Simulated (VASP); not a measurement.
# C20N (a cell with a defect) in VASP: a series of runs, part 4 of 4

VASP 6.6.1. Earlier steps stand in the parts before.

**7. Summary**

```csv
level,cell,share of exact exchange,screening parameter,pressure (GPa),moment (μB),largest force (eV/Å)
HSE06,"as given, atomic positions A",0.25,0.2079 1/Å,-2.3,1.00,0.23
PBE0,"as given, atomic positions A",0.25,-,-2.4,1.00,0.23
PBE0,"as given, atomic positions B",0.25,-,-2.2,1.00,1.38
B3LYP,"as given, atomic positions A",0.2,-,6.3,1.00,0.14
B3LYP,"as given, atomic positions B",0.2,-,6.5,1.00,1.33
```

Alike in all rows: task single point; potentials or basis VASP PAW PBE potentials, release 64 (C, N); spin collinear; fixed moment (μB) 1.0; k mesh 1 × 1 × 1; cutoff (eV) 520; smearing fermi-dirac 0.01 eV.

Caveats: all runs use coarse meshes; the PAW data sets were made with another functional, which shifts forces and pressure a little; the total moment is fixed, so each spin has its own Fermi level and the state may be an excited one.

Total energies depend on the potentials used, so only differences within one code and one set of settings carry meaning.

Wall times with 63 atoms in the input: PBE0 single point (2 runs), 5 to 5.6 min each; B3LYP single point (2 runs), 6.6 to 7.1 min each; HSE06 single point, 7.4 min. They ran on one NVIDIA H100 GPU, with one MPI rank of AMD EPYC 7R13 (Zen 3). Each time covers all that its run computed. The hosts and some GPUs were shared with other jobs.
